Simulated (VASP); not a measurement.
These are PBEsol GGA, VASP's PBE PAW potentials (set 64) (plane waves; VASP) values and carry that method's errors.

VASP ran on this input.

### POSCAR
```
Ga2In2As4
1
   -0.0000000000     2.9357324469     2.9357324469
    2.9357324469    -0.0000000000     2.9357324469
   11.7788479929    11.7788479929    -0.0359182052
In As Ga
2 4 2
Direct
  0.0107742424   0.0107742424   0.9919193182
  0.9920657685   0.9920657685   0.2559506736
  0.2484155626   0.2484155626   0.0636883280
  0.2301809234   0.2301809234   0.3273643074
  0.2498941119   0.2498941119   0.5625794161
  0.2685233097   0.2685233097   0.7986075177
  0.9907567036   0.9907567036   0.5069324724
  0.0093893778   0.0093893778   0.7429579666
```

### KPOINTS
```
Automatic mesh
0
gamma
  10 10 3
```

**INCAR**
```
SYSTEM = Ga2In2As4
PREC = Accurate
ENCUT = 400
EDIFF = 1E-7
NELM = 100
ALGO = Normal
LREAL = .FALSE.
LASPH = .TRUE.
ISMEAR = -5
GGA = PS
LMAXMIX = 4
LWAVE = .FALSE.
LCHARG = .TRUE.
LORBIT = 11
NEDOS = 601
ISIF = 2
LEFG = .TRUE.
```

POTCAR, in this order: In_d As Ga_d (PBE.64 set). Program: vasp_std.

What VASP printed:

### OUTCAR
```
 ion  position               nearest neighbor table
   1  0.011  0.011  0.992-   3 2.59   3 2.59   3 2.59   6 2.63
   2  0.992  0.992  0.256-   4 2.59   4 2.59   4 2.59   3 2.62
   3  0.248  0.248  0.064-   1 2.59   1 2.59   1 2.59   2 2.62
   4  0.230  0.230  0.327-   7 2.45   2 2.59   2 2.59   2 2.59
   5  0.250  0.250  0.563-   8 2.46   7 2.51   7 2.51   7 2.51
   6  0.269  0.269  0.799-   8 2.51   8 2.51   8 2.51   1 2.63
   7  0.991  0.991  0.507-   4 2.45   5 2.51   5 2.51   5 2.51
   8  0.009  0.009  0.743-   5 2.46   6 2.51   6 2.51   6 2.51
  LATTYP: Found a trigonal (rhomboedric) cell.
 ALAT       =    13.8310722722
 COS(alpha) =     0.9549472563
 Subroutine PRICEL returns:
 Original cell was already a primitive cell.
 Subroutine GETGRP returns: Found  6 space group operations
The static configuration has the point symmetry C_3v.
The dynamic configuration has the point symmetry C_3v.
 Subroutine INISYM returns: Found  6 space group operations
 Subroutine IBZKPT returns following result:
 Found     78 irreducible k-points:

 Following reciprocal coordinates:
            Coordinates               Weight
  0.000000  0.000000  0.000000      1.000000
  0.100000  0.000000  0.000000      4.000000
  0.200000  0.000000  0.000000      4.000000
  0.300000  0.000000  0.000000      4.000000
  0.400000  0.000000  0.000000      4.000000
  0.500000  0.000000  0.000000      3.000000
  0.100000  0.100000 -0.000000      2.000000
  0.200000  0.100000 -0.000000      4.000000
  0.300000  0.100000  0.000000      4.000000
  0.400000  0.100000 -0.000000      4.000000
  0.500000  0.100000  0.000000      8.000000
 -0.400000  0.100000  0.000000      4.000000
 -0.300000  0.100000 -0.000000      4.000000
 -0.200000  0.100000 -0.000000      4.000000
 -0.100000  0.100000  0.000000      2.000000
  0.200000  0.200000 -0.000000      2.000000
  0.300000  0.200000  0.000000      4.000000
...
```

File OSZICAR:
```
       N       E                     dE             d eps       ncg     rms          rms(c)
DAV:   1     0.608929618928E+03    0.60893E+03   -0.28017E+04  6785   0.178E+03
DAV:   2     0.586848091862E+02   -0.55024E+03   -0.53917E+03  7088   0.475E+02
DAV:   3    -0.304750634144E+02   -0.89160E+02   -0.87240E+02  7864   0.185E+02
DAV:   4    -0.357343217593E+02   -0.52593E+01   -0.52265E+01  8407   0.442E+01
DAV:   5    -0.359223513053E+02   -0.18803E+00   -0.18782E+00 10304   0.874E+00    0.791E+00
DAV:   6    -0.350450939073E+02    0.87726E+00   -0.17596E+00  9126   0.153E+01    0.413E+00
DAV:   7    -0.349376165366E+02    0.10748E+00   -0.91335E-01  9655   0.512E+00    0.112E+00
DAV:   8    -0.349284079335E+02    0.92086E-02   -0.13454E-01  8906   0.377E+00    0.531E-01
DAV:   9    -0.349289017454E+02   -0.49381E-03   -0.95881E-03  8434   0.112E+00    0.295E-01
DAV:  10    -0.349291783259E+02   -0.27658E-03   -0.20192E-03  9749   0.600E-01    0.155E-01
DAV:  11    -0.349293339467E+02   -0.15562E-03   -0.68792E-04  7332   0.461E-01    0.277E-02
DAV:  12    -0.349293431952E+02   -0.92484E-05   -0.20259E-04  8726   0.139E-01    0.112E-02
DAV:  13    -0.349293477808E+02   -0.45856E-05   -0.50339E-05  8793   0.709E-02    0.104E-02
DAV:  14    -0.349293492027E+02   -0.14219E-05   -0.10951E-05  7985   0.406E-02    0.292E-03
DAV:  15    -0.349293498620E+02   -0.65928E-06   -0.51299E-06  9763   0.167E-02    0.377E-03
DAV:  16    -0.349293498362E+02    0.25795E-07   -0.34510E-07  6136   0.672E-03
   1 F= -.34929350E+02 E0= -.34929350E+02  d E =0.000000E+00
```

### OUTCAR
```
------------------------ aborting loop because EDIFF is reached ----------------------------------------
  FORCE on cell =-STRESS in cart. coord.  units (eV):
  Direction    XX          YY          ZZ          XY          YZ          ZX
  --------------------------------------------------------------------------------------
  Total        0.0107718      0.0107718      0.0107718      0.0020145     -0.0020145     -0.0020145
  in kB        0.0848735      0.0848735      0.0848735      0.0158724     -0.0158724     -0.0158724
  external PRESSURE =       0.0848735 kB  Pullay stress =       0.0000000 kB
  volume of cell :      203.34
      direct lattice vectors                 reciprocal lattice vectors
     0.000000000  2.935732447  2.935732447    -0.170055965  0.170574531  0.170055965
     2.935732447  0.000000000  2.935732447     0.170574531 -0.170055965  0.170055965
    11.778847993 11.778847993 -0.035918205     0.042384350  0.042384350 -0.042384350
 POSITION                                       TOTAL-FORCE (eV/Angst)
 -----------------------------------------------------------------------------------
     11.71530     11.71530      0.02763         0.003744      0.003744     -0.003744
      5.92724      5.92724      5.81569         0.004531      0.004531     -0.004531
      1.47946      1.47946      1.45628         0.001002      0.001002     -0.001002
      4.53172      4.53172      1.33974        -0.008321     -0.008321      0.008321
      7.36016      7.36016      1.44704        -0.005554     -0.005554      0.005554
     10.19499     10.19499      1.54794         0.003946      0.003946     -0.003946
      8.87968      8.87968      5.79899         0.002199      0.002199     -0.002199
      8.77875      8.77875      0.02844        -0.001547     -0.001547      0.001547
 -----------------------------------------------------------------------------------
    total drift:                                0.000696      0.000696     -0.000682
  FREE ENERGIE OF THE ION-ELECTRON SYSTEM (eV)
  ---------------------------------------------------
  free  energy   TOTEN  =       -34.9293498362 eV

  energy  without entropy=      -34.9293498362  energy(sigma->0) =      -34.92934984

 total charge

# of ion       s       p       d       tot
------------------------------------------
    1        0.851   0.767   9.892  11.509
    2        0.850   0.767   9.892  11.510
    3        1.221   1.581   0.024   2.825
    4        1.219   1.590   0.026   2.836
    5        1.221   1.542   0.027   2.790
    6        1.222   1.535   0.025   2.782
    7        0.887   0.739   9.984  11.610
    8        0.887   0.739   9.985  11.611
--------------------------------------------------
tot          8.358   9.260  39.855  57.473

 Electric field gradients after diagonalization (V/A^2)
 (convention: |V_zz| > |V_xx| > |V_yy|)
----------------------------------------------------------------------
 ion       V_xx      V_yy      V_zz     asymmetry (V_yy - V_xx)/ V_zz
----------------------------------------------------------------------
   1      -2.318    -2.317     4.636       0.000
   2      -7.646    -7.645    15.291       0.000
   3     -20.229   -20.228    40.457       0.000
   4     -14.732   -14.732    29.463       0.000
   5      16.185    16.185   -32.370       0.000
   6      11.552    11.552   -23.104       0.000
   7       4.862     4.850    -9.712       0.001
   8       7.956     7.944   -15.900       0.001
```
(Selected blocks of OUTCAR.)

### OUTCAR
```
 val. band max:        4.1321375878   @ k =   0.0000   0.0000   0.0000

 cond. band min:       4.1321376119   @ k =   0.0000   0.0000   0.0000


 Fermi energy:         4.1321667332

 k-point     1 :       0.0000    0.0000    0.0000
  band No.  band energies     occupation
      1     -10.8574      2.00000
      2     -10.8175      2.00000
      3     -10.7901      2.00000
      4     -10.7901      2.00000
      5     -10.7778      2.00000
      6     -10.7778      2.00000
      7     -10.7350      2.00000
      8     -10.7350      2.00000
      9     -10.7226      2.00000
     10     -10.7226      2.00000
     11     -10.3650      2.00000
     12     -10.3041      2.00000
     13     -10.2734      2.00000
     14     -10.2734      2.00000
     15     -10.2496      2.00000
     16     -10.2496      2.00000
     17     -10.1476      2.00000
     18     -10.1476      2.00000
     19     -10.1272      2.00000
     20     -10.1272      2.00000
     21      -8.2619      2.00000
     22      -7.5767      2.00000
     23      -7.5093      2.00000
     24      -6.6062      2.00000
     25      -2.2122      2.00000
     26       0.0258      2.00000
     27       0.0333      2.00000
     28       2.7803      2.00000
     29       2.7803      2.00000
     30       3.2971      2.00000
     31       3.2971      2.00000
     32       3.5875      2.00000
     33       3.5875      2.00000
     34       3.7691      2.00000
     35       3.9455      2.00000
     36       4.1321      2.00000
     37       4.1321      0.00000
     38       4.4448      0.00000
     39       5.3195      0.00000
     40       5.7221      0.00000
     41       7.6743      0.00000
     42       7.6743      0.00000
     43       7.7445      0.00000

 k-point     2 :       0.1000    0.0000    0.0000
  band No.  band energies     occupation
      1     -10.8580      2.00000
      2     -10.8187      2.00000
      3     -10.7935      2.00000
      4     -10.7882      2.00000
      5     -10.7776      2.00000
...
```

The filled and empty bands touch at Γ here. PBEsol underestimates gaps, and real GaAs, InAs and their alloys are semiconductors, so this zero gap shouldn't be read as metallic behaviour of the material. Unless said otherwise, spin-orbit coupling is left out, though it shifts the bands of the heavy elements here.

The structure was generated: Ga2In2As4 was put into an ordered model structure (R3m), which need not be its known phase. It was relaxed first.
